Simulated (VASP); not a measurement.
# V in VASP: notebook

The runs below take V through single point, with PBE.

Program: VASP 6.6.1. These are calculated values, not measurements. Logs are shortened: lines on timing, memory, paths and dates and some standing lists are left out, and cuts for length are marked.

## Step 1: The cell of the first run

The cell holds a slab with vacuum, 1 atom: a = 2.375 Å, b = 2.375 Å, c = 14.000 Å, α = 90.00°, β = 90.00°, γ = 90.00°.

## Step 2: Single point, PBE

The input, INCAR:

```
PREC = Accurate
ENCUT = 520
EDIFF = 1E-6
ISMEAR = -1
SIGMA = 0.05
LREAL = False
LASPH = True
NELM = 80
ALGO = Normal
ISIF = 2
LWAVE = False
LCHARG = True
GGA = PE
LELF = True
LVHAR = True
NBANDS = 12
```

The input, KPOINTS:

```
regular mesh
0
Gamma
  23 23 1
```

The input, POSCAR:

```
V
1.0
    2.3747507100      0.0000000000      0.0000000000
    0.0000000000      2.3747507100      0.0000000000
    0.0000000000      0.0000000000     14.0000000000
V
1
Direct
    0.0000000000      0.0000000000      0.5000000000
```

Potentials or basis: VASP PAW PBE potentials, release 64 (V_sv).

Run with:

```bash
> cat potpaw_PBE.64/V_sv/POTCAR > POTCAR
> mpirun -np 1 vasp_std > vasp.out
```

OUTCAR:

```text
PREC = Accurate
   ENCUT = 520
   EDIFF = 1E-6
   ISMEAR = -1
   LREAL = False
   LASPH = True
   NELM = 80
   ISIF = 2
   GGA = PE

 ion  position               nearest neighbor table
   1  0.000  0.000  0.500-

  LATTYP: Found a simple tetragonal cell.
 ALAT       =     2.3747507100
 C/A-ratio  =     5.8953556435

  Lattice vectors:

 A1 = (   2.3747507100,   0.0000000000,   0.0000000000)
 A2 = (   0.0000000000,   2.3747507100,   0.0000000000)
 A3 = (   0.0000000000,   0.0000000000,  14.0000000000)

Analysis of symmetry for initial positions (statically):
=====================================================================
 Subroutine PRICEL returns:
 Original cell was already a primitive cell.

 Routine SETGRP: Setting up the symmetry group for a
 simple tetragonal supercell.

 Subroutine GETGRP returns: Found 16 space group operations
 (whereof 16 operations were pure point group operations)
 out of a pool of 16 trial point group operations.

The static configuration has the point symmetry D_4h.

Analysis of symmetry for dynamics (positions and initial velocities):
=====================================================================
 Subroutine PRICEL returns:
 Original cell was already a primitive cell.

 Routine SETGRP: Setting up the symmetry group for a
 simple tetragonal supercell.

 Subroutine GETGRP returns: Found 16 space group operations
 (whereof 16 operations were pure point group operations)
 out of a pool of 16 trial point group operations.

The dynamic configuration has the point symmetry D_4h.

 Subroutine INISYM returns: Found 16 space group operations
 (whereof 16 operations are pure point group operations),
 and found     1 'primitive' translations

----------------------------------------------------------------------------------------

                                     Primitive cell

  volume of cell :      78.9522

  direct lattice vectors                    reciprocal lattice vectors
     2.374750710  0.000000000  0.000000000     0.421096832  0.000000000  0.000000000
     0.000000000  2.374750710  0.000000000     0.000000000  0.421096832  0.000000000
     0.000000000  0.000000000 14.000000000     0.000000000  0.000000000  0.071428571

  length of vectors
     2.374750710  2.374750710 14.000000000     0.421096832  0.421096832  0.071428571

  position of ions in fractional coordinates (direct lattice)
     0.000000000  0.000000000  0.500000000

  ion indices of the primitive-cell ions
   primitive index   ion index
                 1           1

----------------------------------------------------------------------------------------

 KPOINTS: regular mesh

Automatic generation of k-mesh.
 Grid dimensions read from file:
 generate k-points for:   23   23    1

 Generating k-lattice:

  Cartesian coordinates                     Fractional coordinates (reciprocal lattice)
     0.018308558  0.000000000  0.000000000     0.043478261  0.000000000  0.000000000
     0.000000000  0.018308558  0.000000000     0.000000000  0.043478261  0.000000000
     0.000000000  0.000000000  0.071428571     0.000000000  0.000000000  1.000000000

  Length of vectors
     0.018308558  0.018308558  0.071428571

  Shift w.r.t. Gamma in fractional coordinates (k-lattice)
     0.000000000  0.000000000  0.000000000

 Subroutine IBZKPT returns following result:
 ===========================================

 Found     78 irreducible k-points:

 Following reciprocal coordinates:
            Coordinates               Weight
  0.000000  0.000000  0.000000      1.000000
  0.043478  0.000000  0.000000      4.000000
  0.086957  0.000000  0.000000      4.000000
  0.130435  0.000000  0.000000      4.000000
  0.173913  0.000000  0.000000      4.000000
  0.217391  0.000000  0.000000      4.000000
[... 16 lines left out ...]
  0.478261  0.043478  0.000000      8.000000
  0.086957  0.086957  0.000000      4.000000
 [... further k-points ...]
   k-points           NKPTS =     78   k-points in BZ     NKDIM =     78   number of bands    NBANDS=     12
   number of dos      NEDOS =    301   number of ions     NIONS =      1
   total plane-waves  NPLWV =  34992
   dimension x,y,z NGX =    18 NGY =   18 NGZ =  108
   dimension x,y,z NGXF=    36 NGYF=   36 NGZF=  216
   ions per type =               1
   NGX,Y,Z   is equivalent  to a cutoff of  12.60, 12.60, 12.82 a.u.
   NGXF,Y,Z  is equivalent  to a cutoff of  25.20, 25.20, 25.65 a.u.
 SYSTEM =  unknown system
   PREC   = accura    normal or accurate (medium, high low for compatibility)
   ISTART =      0    job   : 0-new  1-cont  2-samecut
   ICHARG =      2    charge: 1-file 2-atom 10-const
   ISPIN  =      1    spin polarized calculation?
   LNONCOLLINEAR =      F non collinear calculations
   LSORBIT =      F    spin-orbit coupling
   LASPH  =      T    aspherical Exc in radial PAW
   ENCUT  =  520.0 eV  38.22 Ry    6.18 a.u.   4.42  4.42 26.03*2*pi/ulx,y,z
   NELM   =     80;   NELMIN=  2; NELMDL= -5     # of ELM steps
   EDIFF  = 0.1E-05   stopping-criterion for ELM
   LREAL  =      F    real-space projection
[... 7 lines left out ...]
   TEBEG  =    0.0;   TEEND  =   0.0 temperature during run
   PSTRESS=    0.0 pullay stress
   NELECT =      13.0000    total number of electrons
   NUPDOWN=      -1.0000    fix difference up-down
   EMIN   =  10.00;   EMAX   =-10.00  energy-range for DOS
   EFERMI =   0.00;   METHOD = LEGACY
   ISMEAR =    -1;   SIGMA  =   0.05  broadening in eV -4-tet -1-fermi 0-gaus
   EFERMI_NEDOS =   21; number of points for ismear=-14 and -15
   IALGO  =     38    algorithm
   IMIX   =      4    mixing-type and parameters
     AMIX     =   0.40;   BMIX     =  1.00
     AMIX_MAG =   1.60;   BMIX_MAG =  1.00
  volume/ion in A,a.u.               =      78.95       532.80
  Fermi-wavevector in a.u.,A,eV,Ry     =   0.897294  1.695639 10.954538  0.805136
  Thomas-Fermi vector in A             =   2.019860
   LORBIT       =      0    0 simple, 1 ext, 2 COOP (PROOUT), +10 PAW based schemes
   GGA     = PE    functional components
   LHFCALC =     F    Hartree Fock is set to
   AEXX    =    0.0000 exact exchange contribution
   IVDW    =     0    specifies the selected vdW correction
   LEPSILON=     F    determine dielectric tensor
   LRPA    =     F    only Hartree local field effects (RPA)
 non-spin polarized calculation
  energy-cutoff  :      520.00
  volume of cell :       78.95
 maximum number of plane-waves:      2161
 NGX is ok and might be reduce to    18
   NGX =  9   NGY =  9   NGZ = 53

 number of electron      13.0000011 magnetization

 Free energy of the ion-electron system (eV)
  ---------------------------------------------------
  ext. energy  EPLUGINS =         0.00000000
  ---------------------------------------------------
  free energy    TOTEN  =        -6.78337775 eV

  energy without entropy =       -6.76374406  energy(sigma->0) =       -6.77356091

 E-fermi :  -2.1541     XC(G=0):  -3.6133

 val. band max:       -2.1574088278   @ k =   0.4783   0.3913   0.0000
 cond. band min:      -2.1330040882   @ k =   0.3913   0.3913   0.0000
 fundamental gap:      0.0244047396
 Fermi energy:        -2.1540719865

 k-point     1 :       0.0000    0.0000    0.0000
  band No.  band energies     occupation
      1     -66.1388      2.00000
      2     -40.0343      2.00000
      3     -39.2094      2.00000
      4     -39.2094      2.00000
      5      -6.4973      2.00000
      6      -4.2358      2.00000
      7      -2.9826      2.00000
      8      -1.8290      0.00300
      9       0.4463      0.00000
     10       0.4463      0.00000
     11       1.7035      0.00000
     12       2.1788      0.00000

 k-point     2 :       0.0435    0.0000    0.0000
  band No.  band energies     occupation
      1     -66.1348      2.00000
      2     -40.0313      2.00000
      3     -39.2348      2.00000
      4     -39.2072      2.00000
      5      -6.4315      2.00000
      6      -4.1933      2.00000
      7      -2.9520      2.00000
      8      -1.8521      0.00475
      9       0.4468      0.00000
     10       0.4525      0.00000
     11       1.6582      0.00000
     12       2.2265      0.00000

 k-point     3 :       0.0870    0.0000    0.0000
  band No.  band energies     occupation
      1     -66.1231      2.00000
      2     -40.0226      2.00000
      3     -39.3090      2.00000
      4     -39.2008      2.00000
      5      -6.2401      2.00000
      6      -4.0659      2.00000
      7      -2.8598      2.00000
      8      -1.9294      0.02213
      9       0.4702      0.00000
     10       0.4706      0.00000
     11       1.5276      0.00000
     12       2.3695      0.00000
[... 286 lines left out ...]
 k-point    23 :       0.4783    0.0435    0.0000
  band No.  band energies     occupation
      1     -65.9157      2.00000
      2     -40.5033      2.00000
      3     -39.8694      2.00000
      4     -39.1151      2.00000
      5      -3.7688      2.00000
      6      -3.4597      2.00000
      7      -0.9059      0.00000
      8      -0.7857      0.00000
      9       0.5933      0.00000
     10       0.6897      0.00000
     11       4.8562      0.00000
     12       6.0555      0.00000

 k-point    24 :       0.0870    0.0870    0.0000
  band No.  band energies     occupation
      1     -66.1074      2.00000
      2     -40.0109      2.00000
      3     -39.3059      2.00000
      4     -39.2941      2.00000
      5      -5.9803      2.00000
      6      -3.8981      2.00000
      7      -2.7441      1.99998
      8      -1.9948      0.07946
      9       0.2095      0.00000
     10       0.7527      0.00000
     11       1.3427      0.00000
     12       2.5623      0.00000

 [... further k-points ...]
[... 5 lines left out ...]
  --------------------------------------------------------------------------------------
  -------------------------------------------------------------------------------------
  Total       -1.2169599     -1.2169599     -0.0047673      0.0000000     -0.0000000     -0.0000000
  in kB      -24.6957813    -24.6957813     -0.0967438      0.0000000     -0.0000000     -0.0000000
  external PRESSURE =     -16.4961021 kB  Pullay stress =       0.0000000 kB

 VOLUME and BASIS-vectors are now :
 -----------------------------------------------------------------------------
  energy-cutoff  :      520.00
  volume of cell :       78.95
      direct lattice vectors                 reciprocal lattice vectors
     2.374750710  0.000000000  0.000000000     0.421096832  0.000000000  0.000000000
     0.000000000  2.374750710  0.000000000     0.000000000  0.421096832  0.000000000
     0.000000000  0.000000000 14.000000000     0.000000000  0.000000000  0.071428571

 POSITION                                       TOTAL-FORCE (eV/Angst)
 -----------------------------------------------------------------------------------
      0.00000      0.00000      7.00000         0.000000      0.000000      0.000000
 -----------------------------------------------------------------------------------
    total drift:                                0.000000      0.000000      0.000000

  FREE ENERGIE OF THE ION-ELECTRON SYSTEM (eV)
  ---------------------------------------------------
  free  energy   TOTEN  =        -6.7833777535 eV

  energy  without entropy=       -6.7637440593  energy(sigma->0) =       -6.77356091
```

Run time: 66 s. Hardware: 1 thread of Intel Xeon Platinum 8488C (Sapphire Rapids), shared host; peak memory 0.22 GiB.

Results:

```
Free energy            : -6.7834 eV
Band gap on the k mesh : zero (an odd number of electrons rules out a gap without spin polarisation)
```

Levels at points of the mesh, in eV from the Fermi level:
| k point | band 2 | band 3 | band 4 | band 5 | band 6 | band 7 | band 8 | band 9 | band 10 | band 11 |
| --- | --- | --- | --- | --- | --- | --- | --- | --- | --- | --- |
| (0.00, 0.00, 0.00) | -37.88 | -37.06 | -37.06 | -4.34 | -2.08 | -0.83 | 0.33 | 2.60 | 2.60 | 3.86 |

## Step 3: Single point, PBE

This run uses another cell than the first one.

The input, INCAR:

```
SYSTEM = V
PREC = Accurate ; ENCUT = 520
EDIFF = 1E-6 ; ISMEAR = -1
SIGMA = 0.05 ; LREAL = .False.
LASPH = .True. ; NELM = 60
ALGO = Normal ; ISIF = 2
LWAVE = .False. ; LCHARG = .False.
GGA = PE ; NBANDS = 12
```

The input, KPOINTS:

```
Automatic mesh
0
Gamma
  23 23 1
  0 0 0
```

The input, POSCAR:

```
V
1.0
    2.6336028800      0.0000000000      0.0000000000
    0.0000000000      2.6336028800      0.0000000000
    0.0000000000      0.0000000000     14.0000000000
V
1
Direct
    0.0000000000      0.0000000000      0.5000000000
```

Potentials or basis: VASP PAW PBE potentials, release 64 (V_sv).

Run with:

```bash
> cat potpaw_PBE.64/V_sv/POTCAR > POTCAR
> mpirun -np 1 vasp_std > vasp.out
```

It took 73 s on 1 thread of Intel Xeon Platinum 8488C (Sapphire Rapids), shared host; peak memory 0.24 GiB.

The run converged. Its results:

- Free energy: -6.2280 eV
- Band gap on the k mesh: zero (an odd number of electrons rules out a gap without spin polarisation)

Levels at points of the mesh, in eV from the Fermi level:
```csv
k point,band 3,band 4,band 5,band 6,band 7,band 8,band 9,band 10
"(0.00, 0.00, 0.00)",-37.64,-37.64,-4.04,-1.39,-0.48,0.47,1.70,1.70
```

## Step 4: Single point, PBE

This run uses another cell than the first one.

The input, INCAR:

```
PREC = Accurate
ENCUT = 520
EDIFF = 1E-6
ISMEAR = -1
SIGMA = 0.05
LREAL = False
LASPH = True
NELM = 100
ALGO = Normal
ISIF = 2
LWAVE = False
LCHARG = False
GGA = PE
NBANDS = 12
```

The input, KPOINTS:

```
Automatic mesh
0
Gamma
  23 23 1
```

The input, POSCAR:

```
V
1.0
    2.9691207000      0.0000000000      0.0000000000
    0.0000000000      2.9691207000      0.0000000000
    0.0000000000      0.0000000000     14.0000000000
V
1
Direct
    0.0000000000      0.0000000000      0.5000000000
```

Run with:

```bash
> cat potpaw_PBE.64/V_sv/POTCAR > POTCAR
> mpirun -np 1 vasp_std > vasp.out
```

Run time: 89 s. Hardware: 1 thread of Intel Xeon Platinum 8488C (Sapphire Rapids), shared host; peak memory 0.29 GiB.

It converged, with:

```yaml
Free_energy: -5.1384 eV
Band_gap_on_the_k_mesh: zero (an odd number of electrons rules out a gap without spin polarisation)
```

Levels at points of the mesh, in eV from the Fermi level:
```csv
k point,band 5,band 6,band 7,band 8,band 9,band 10
"(0.00, 0.00, 0.00)",-3.48,-0.87,-0.26,0.71,0.98,0.98
```

## Step 5: Overview

| cell | gap on the mesh (eV) |
| --- | --- |
| a = 2.375, b = 2.375, c = 14.000 Å, 1 atom | none |
| a = 2.634, b = 2.634, c = 14.000 Å, 1 atom | none |
| a = 2.969, b = 2.969, c = 14.000 Å, 1 atom | none |

Alike in all rows: task single point; level PBE; potentials or basis VASP PAW PBE potentials, release 64 (V_sv); no spin polarisation; k mesh 23 × 23 × 1; cutoff (eV) 520; smearing fermi-dirac 0.05 eV.

Absolute energies hang on the potentials; compare differences alone.
